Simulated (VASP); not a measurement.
# CBrCl₂F: screened Coulomb integrals of an active space by constrained RPA

CBrCl₂F, molecule in box, 5 atoms in the cell. PBE, constrained RPA for the effective Coulomb interaction; PAW potentials F_GW, C_GW, Cl_GW, Br_GW (PBE set).

Room added around the molecule (Å): 8; Target states: HOMO-1 to LUMO+1; Empty bands asked for: 355; Cutoff of the response function (eV): 80.

## Input

INCAR.step1:
```
ENCUT = 490 ; PREC = Accurate
ISMEAR = -1 ; SIGMA = 0.02
LASPH = True ; EDIFF = 1E-7
GGA = PE ; ALGO = Normal
NELM = 150 ; LWAVE = True
LCHARG = False
```

INCAR.step2, as INCAR.step1 but for:
```
- NELM = 150
+ NELM = 40
+ NELMIN = 12
+ NBANDS = 371
+ LOPTICS = True
```

INCAR.step3:
```
SYSTEM = CBrCl2F
ENCUT = 490
PREC = Accurate
ISMEAR = -1
SIGMA = 0.02
LASPH = .TRUE.
GGA = PE
ALGO = CRPA
NBANDS = 372
ENCUTGW = 80
PRECFOCK = Fast
LOCALIZED_BASIS = BLOCH
LWAVE = .FALSE.
LCHARG = .FALSE.
NCRPA_BANDS = 15 16 17 18
NTARGET_STATES = 15 16 17 18
```

KPOINTS:
```
k-points
0
Gamma
  1 1 1
```

POSCAR:
```
CBrCl2F
1.0
   10.7900000000      0.0000000000      0.0000000000
    0.0000000000     10.9100000000      0.0000000000
    0.0000000000      0.0000000000     10.0200000000
F C Cl Br
1 1 2 1
Direct
    0.4995783200      0.4842071500      0.6009331300
    0.5123864600      0.4739963300      0.4691966000
    0.6294207600      0.3664619700      0.4356636700
    0.3705792400      0.4258386800      0.4010229500
    0.5579101000      0.6335380300      0.3990668700
```

Commands (each step's output is kept before the next begins):
```
cat potpaw_PBE.64/F_GW/POTCAR potpaw_PBE.64/C_GW/POTCAR potpaw_PBE.64/Cl_GW/POTCAR potpaw_PBE.64/Br_GW/POTCAR > POTCAR
cp INCAR.step1 INCAR
mpirun -np 4 vasp_std > vasp.out
cp INCAR.step2 INCAR
mpirun -np 4 vasp_std > vasp.out
cp INCAR.step3 INCAR
mpirun -np 4 vasp_std > vasp.out
```

## Result

- Screened Coulomb integral, mean over all pairs of target states (eV): 6.22
- Bare Coulomb integral, mean over all pairs (eV): 7.88
- Screened exchange between different states, mean (eV): 0.29
- Bare exchange between different states, mean (eV): 0.44

Target levels:

| Band | Energy (eV) | Occupation |
|---|---|---|
| 15 | -6.92 | 1.00 |
| 16 | -6.71 | 1.00 |
| 17 | -2.18 | 0.00 |
| 18 | -0.85 | 0.00 |

Screened density-density integrals (eV):

| Band | 15 | 16 | 17 | 18 |
|---|---|---|---|---|
| 15 | 7.67 | 6.63 | 6.13 | 5.52 |
| 16 | 6.63 | 7.08 | 6.07 | 5.60 |
| 17 | 6.13 | 6.07 | 6.55 | 5.96 |
| 18 | 5.52 | 5.60 | 5.96 | 6.47 |

Screened exchange integrals (eV):

| Band | 15 | 16 | 17 | 18 |
|---|---|---|---|---|
| 15 | 7.67 | 0.40 | 0.24 | 0.12 |
| 16 | 0.40 | 7.08 | 0.21 | 0.11 |
| 17 | 0.24 | 0.21 | 6.55 | 0.64 |
| 18 | 0.12 | 0.11 | 0.64 | 6.47 |

Bare density-density integrals (eV):

| Band | 15 | 16 | 17 | 18 |
|---|---|---|---|---|
| 15 | 10.32 | 8.76 | 7.66 | 6.46 |
| 16 | 8.76 | 9.17 | 7.51 | 6.59 |
| 17 | 7.66 | 7.51 | 8.52 | 7.77 |
| 18 | 6.46 | 6.59 | 7.77 | 8.65 |

VASP 6.6.1 took 375 s on 4 cores (Intel Xeon Platinum 8259CL @ 2.50GHz (Skylake/Cascade Lake)), a shared host.
